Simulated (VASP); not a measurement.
Given:

```
YN
1.0
    0.00000     2.40751     2.47991
    2.50151     0.00000     2.47991
    2.50151     2.40751     0.00000
Y N
1 1
Direct
  0.00000   0.00000   0.00000
  0.49472   0.50528   0.50528
```

All values below come from PBE GGA, VASP's PBE PAW potentials (set 64) (plane waves; VASP). Run with 520 eV cut-off, 8×8×8 Γ-centred mesh, Gaussian smearing of 0.050 eV, potentials Y_sv N.

Task: Give the stress tensor in GPa (positive for a compressed cell).

Result: 
```
-4.90   0.00   0.00
 0.00   3.61   0.00
 0.00   0.00  -3.35
```
The pressure is its mean diagonal, -1.54 GPa.

The compound is YN in the rock salt structure. The cell was not relaxed at this level, atoms are displaced from their ideal sites.
